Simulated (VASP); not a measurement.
# From VASP inputs to the unnamed code: Al2BiAs (ordered alloy on zincblende lattice)

INCAR

```
ENCUT = 520
LCHARG = .TRUE.
PREC = Accurate
EDIFF = 1E-7
ISIF = 2
LELF = .TRUE.
NSW = 0
LWAVE = .FALSE.
NBANDS = 21
SIGMA = 0.02
ISMEAR = -1
IBRION = -1
NELM = 120
GGA = PS
LREAL = .FALSE.
LASPH = .TRUE.
```

KPOINTS

```
KPOINTS created by Atomic Simulation Environment
0
Gamma
8 8 8
0 0 0
```

KPOINTS_OPT

```
special points
10
Reciprocal
0.0000000000 0.0000000000 0.0000000000 1
0.5000000000 0.0000000000 0.0000000000 1
0.5000000000 0.1873470996 -0.1873470996 1
0.8126529004 0.5000000000 0.1873470996 1
0.5000000000 0.5000000000 0.5000000000 1
0.3436735498 0.0000000000 -0.3436735498 1
0.6563264502 0.3436735498 0.0000000000 1
0.5000000000 0.5000000000 0.0000000000 1
0.6563264502 0.6563264502 0.1873470996 1
0.0500000000 0.0500000000 0.0500000000 1
```

POSCAR

```
As Bi Al
 1.0000000000000000
     2.1258430807326771    1.2273560748994070    6.9685935392196576
    -2.1258430807326771    1.2273560748994070    6.9685935392196576
     0.0000000000000000   -2.4547121498483375    6.9685935392109357
 As  Bi  Al
   1   1   2
Cartesian
 -0.0000000000000000  0.0000000000000217 -0.0091395550733999
  0.0000000000000001 -0.0000000000248136 10.4746717994178802
  0.0000000000000000 -0.0000000000312895 13.2085048615601064
  0.0000000000000000 -0.0000000000058232  2.4581886640676478
```

VASP ran with the recommended PBE PAW datasets (26 valence electrons in the cell).

Q: Write an unnamed-code input for this cell and level of theory.

A: 

```yaml
crystal:
  lattice:
    - [2.1258430807, 1.2273560749, 6.9685935392]
    - [-2.1258430807, 1.2273560749, 6.9685935392]
    - [0.0, -2.4547121498, 6.9685935392]
  atoms:
    - { symbol: As, position: [-0.0004371784, -0.0004371784, -0.0004371784] }
    - { symbol: Bi, position: [0.5010418884, 0.5010418884, 0.5010418884] }
    - { symbol: Al, position: [0.6318111293, 0.6318111293, 0.6318111293] }
    - { symbol: Al, position: [0.1175841605, 0.1175841605, 0.1175841605] }
kpoints:
  mp_grid: { grid: [8, 8, 8] }
  band_path:
    path:
      - [0.0, 0.0, 0.0]
      - [0.5, 0.0, 0.0]
      - [0.5, 0.1873470996, -0.1873470996]
      - [0.8126529004, 0.5, 0.1873470996]
      - [0.5, 0.5, 0.5]
      - [0.3436735498, 0.0, -0.3436735498]
      - [0.6563264502, 0.3436735498, 0.0]
      - [0.5, 0.5, 0.0]
      - [0.6563264502, 0.6563264502, 0.1873470996]
      - [0.05, 0.05, 0.05]
    npoints: 1
hamiltonian:
  xc: pbesol
scf:
  occupations: { method: fermi_dirac, width: 0.02 }
  n_extra_bands: 5
output:
  forces: true
  stress: true
  eigenvalues: true
```

Other inputs would serve too.

```
                                                        VASP                            unnamed
gap between bands v and c  -0.01 eV (bands overlap: a metal)  -0.01 eV (bands overlap: a metal)
         least direct gap                            0.00 eV                            0.00 eV
                 pressure                           -0.2 GPa                           -0.2 GPa
            largest force                          0.04 eV/Å                          0.04 eV/Å
```

The two codes use different PAW datasets and cutoffs. VASP's cell holds 26 valence electrons and the unnamed code's 36. The unnamed code's stress includes a Pulay correction; VASP's doesn't.

Time and hardware: the PBEsol single point behind this (4 atoms in its input) took 3.3 min (wall time) on one MPI rank of Intel Xeon 6975P-C. The command was `mpirun -np 1 vasp_std`. The host was shared, so the time is rough.
